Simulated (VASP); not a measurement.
Computed with PBE GGA with spin-orbit coupling, VASP's PBE PAW potentials (set 64) (plane waves; VASP).

VASP input:

INCAR:
```
# general
SYSTEM       =Zr
PREC         =Accurate
ENCUT        =300   # plane-wave cut-off (eV)
LREAL        =.FALSE.
LASPH        =.TRUE.   # aspherical one-centre terms

# electronic loop
EDIFF        =1E-6
NELM         =100   # most electronic steps
ALGO         =Normal   # blocked Davidson
LMAXMIX      =4

# smearing
ISMEAR       =-1   # Fermi-Dirac
SIGMA        =0.1

# functional
GGA          =PE
GGA_COMPAT   =.FALSE.

# spin
MAGMOM       =6*0.0
LSORBIT      =.TRUE.
LNONCOLLINEAR=.TRUE.

# ions
ISIF         =2   # forces and stress, cell fixed

# output
LWAVE        =.FALSE.
LCHARG       =.FALSE.
LORBIT       =11   # lm-projected
```

KPOINTS:
```
Automatic mesh
0
Gamma
16 16 9
0 0 0
```

POSCAR:
```
Zr
1
    3.2058660000     0.0000000000     0.0000000000
   -1.6029330000     2.7763610000     0.0000000000
    0.0000000000     0.0000000000     5.1189460000
Zr
2
Direct
  0.3333330000   0.6666670000   0.2500000000
  0.6666670000   0.3333330000   0.7500000000
```

POTCAR, in this order: Zr_sv (PBE.64 set). Program: vasp_ncl.

The run wrote:

**OSZICAR**
```
       N       E                     dE             d eps       ncg     rms          rms(c)
DAV:   1     0.166840947336E+03    0.16684E+03   -0.98554E+03 10168   0.102E+03
DAV:   2    -0.106420803088E+01   -0.16791E+03   -0.16154E+03 11104   0.350E+02
DAV:   3    -0.170665339840E+02   -0.16002E+02   -0.15519E+02 16184   0.673E+01
DAV:   4    -0.178644598547E+02   -0.79793E+00   -0.79582E+00 13720   0.164E+01
DAV:   5    -0.178849971498E+02   -0.20537E-01   -0.20534E-01 14096   0.223E+00    0.148E+01
DAV:   6    -0.173049365246E+02    0.58006E+00   -0.86134E-01 10048   0.828E+00    0.594E+00
DAV:   7    -0.171815609629E+02    0.12338E+00   -0.56893E-01 12336   0.586E+00    0.114E+00
DAV:   8    -0.171846331275E+02   -0.30722E-02   -0.35682E-02 13480   0.114E+00    0.765E-01
DAV:   9    -0.171853907769E+02   -0.75765E-03   -0.55872E-03 12184   0.853E-01    0.151E-01
DAV:  10    -0.171852246593E+02    0.16612E-03   -0.33956E-04 11384   0.205E-01    0.267E-02
DAV:  11    -0.171851780611E+02    0.46598E-04   -0.30022E-05 15112   0.393E-02    0.963E-03
DAV:  12    -0.171851735026E+02    0.45586E-05   -0.12313E-06  7800   0.129E-02    0.149E-03
DAV:  13    -0.171851731309E+02    0.37169E-06   -0.29918E-07  6568   0.477E-03
   1 F= -.17185173E+02 E0= -.17150945E+02  d E =-.684572E-01  mag=    -0.0000     0.0000    -0.0000
```

OUTCAR:
```
------------------------ aborting loop because EDIFF is reached ----------------------------------------
  FORCE on cell =-STRESS in cart. coord.  units (eV):
  Direction    XX          YY          ZZ          XY          YZ          ZX
  --------------------------------------------------------------------------------------
  Total        0.5003069      0.5003067      0.6814057      0.0000000     -0.0000000      0.0000000
  in kB       17.5932151     17.5932100     23.9615286      0.0000000     -0.0000000      0.0000000
  external PRESSURE =      19.7159846 kB  Pullay stress =       0.0000000 kB
  volume of cell :       45.56
      direct lattice vectors                 reciprocal lattice vectors
     3.205866000  0.000000000  0.000000000     0.311928197  0.180091854  0.000000000
    -1.602933000  2.776361000  0.000000000     0.000000000  0.360183708  0.000000000
     0.000000000  0.000000000  5.118946000     0.000000000  0.000000000  0.195352715
 POSITION                                       TOTAL-FORCE (eV/Angst)
 -----------------------------------------------------------------------------------
     -0.00000      1.85091      1.27974        -0.000000      0.000000      0.000000
      1.60293      0.92545      3.83921         0.000000      0.000000      0.000000
 -----------------------------------------------------------------------------------
    total drift:                                0.001426     -0.000824      0.000683
  FREE ENERGIE OF THE ION-ELECTRON SYSTEM (eV)
  ---------------------------------------------------
  free  energy   TOTEN  =       -17.1851731309 eV

  energy  without entropy=      -17.1167159352  energy(sigma->0) =      -17.15094453

 total charge

# of ion       s       p       d       tot
------------------------------------------
    1        2.232   5.957   1.651   9.840
    2        2.232   5.957   1.651   9.840
--------------------------------------------------
tot          4.464  11.914   3.302  19.680

 magnetization (x)

# of ion       s       p       d       tot
------------------------------------------
    1        0.000   0.000  -0.000  -0.000
    2        0.000  -0.000   0.000   0.000
--------------------------------------------------
tot          0.000   0.000   0.000   0.000

 magnetization (y)

# of ion       s       p       d       tot
------------------------------------------
    1        0.000   0.000   0.000   0.000
    2        0.000   0.000   0.000   0.000
--------------------------------------------------
tot          0.000   0.000   0.000   0.000

 magnetization (z)

# of ion       s       p       d       tot
------------------------------------------
    1        0.000   0.000   0.000   0.000
    2        0.000   0.000   0.000   0.000
--------------------------------------------------
tot          0.000   0.000   0.000   0.000

 Ion:    1  E_soc:     -0.1413495

 Ion:    2  E_soc:     -0.1413495
```
(Selected blocks of OUTCAR.)

At this cut-off the stress carries a Pulay error, which pulls relaxed volumes low.

The structure is hcp Zr from a computed database's entry, with the cell scaled on purpose, so the pressure isn't that of the entry's own cell; how it stands against other phases isn't given here. The cell was not relaxed at this level. The run is one of a series of settings (GGA_COMPAT = .FALSE., LNONCOLLINEAR = .TRUE., LSORBIT = .TRUE., MAGMOM = 0.0 0.0 0.0 0.0 0.0 0.0, program vasp_ncl against the base run), some of them coarse on purpose.
